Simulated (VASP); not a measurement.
LaBi: relaxation of cell and atoms with LDA

The system is LaBi.

```xyz
2
Lattice="3.9422 0.0000 0.0000 0.0000 3.9422 0.0000 0.0000 0.0000 3.2280" Properties=species:S:1:pos:R:3 pbc="T T T"
La    0.0000    0.0000    0.0000
Bi    1.9711    1.9711    1.6140
```

The cell was built by a generator and needn't be a form met in nature.

| Quantity | Value |
| --- | --- |
| Program | VASP 6.6.1 |
| Task | relaxation of cell and atoms |
| Functional | LDA |
| Potentials or basis | VASP PAW LDA potentials, release 64 (La, Bi_d) |
| Cutoff | 600 eV |
| k mesh | 10 × 10 × 10 |
| Occupations | methfessel-paxton, width 0.1 eV |
| Spin | no spin polarisation |
| Target pressure | 16.6 GPa |
| Further INCAR settings | ALGO = Normal; EDIFF = 1e-07; IBRION = 2; EDIFFG = -0.005; NSW = 90; ISIF = 3 |
| Target pressure | 16.6 GPa |

* Pressure after relaxing: 16.6 GPa
* Band gap on the k mesh: none (metal or under the smearing width)

Final structure:
```
CELL_PARAMETERS angstrom
3.94219 0.00000 0.00000
0.00000 3.94219 0.00000
0.00000 0.00000 3.22801
ATOMIC_POSITIONS crystal
La 0.00000 0.00000 0.00000
Bi 0.50000 0.50000 0.50000
```

Levels at points of the mesh, in eV from the Fermi level:
```csv
k point,band 9,band 10,band 11,band 12,band 13,band 14,band 15,band 16,band 17
"(0.00, 0.00, 0.00)",-15.08,-12.49,-1.46,-0.99,-0.31,-0.31,1.94,1.94,2.01
"(0.50, 0.00, 0.00)",-14.99,-10.56,-4.99,-2.41,-0.73,1.54,1.61,1.95,2.01
"(0.50, 0.50, 0.00)",-14.98,-11.86,-2.14,-2.14,-0.50,1.85,1.85,1.89,2.35
"(0.00, 0.00, 0.50)",-15.77,-9.68,-5.43,-1.71,-1.71,-0.05,1.48,2.16,2.23
"(0.50, 0.00, 0.50)",-15.78,-10.44,-3.40,-1.70,-0.07,0.28,0.82,1.82,2.11
"(0.50, 0.50, 0.50)",-16.18,-9.49,-5.13,-4.52,-4.52,2.14,2.26,2.26,2.41
```

Wall time 120 s on 1 thread of Intel(R) Xeon(R) Platinum 8175M CPU @ 2.50GHz (Skylake/Cascade Lake), on a shared host, peak memory 0.3 GiB.

Caveat: the relaxation stopped at its first step, so nothing moved; the cell is relaxed towards a set pressure, so the enthalpy falls and the energy may rise; spin-orbit coupling is left out, which moves the levels of the heavy elements.
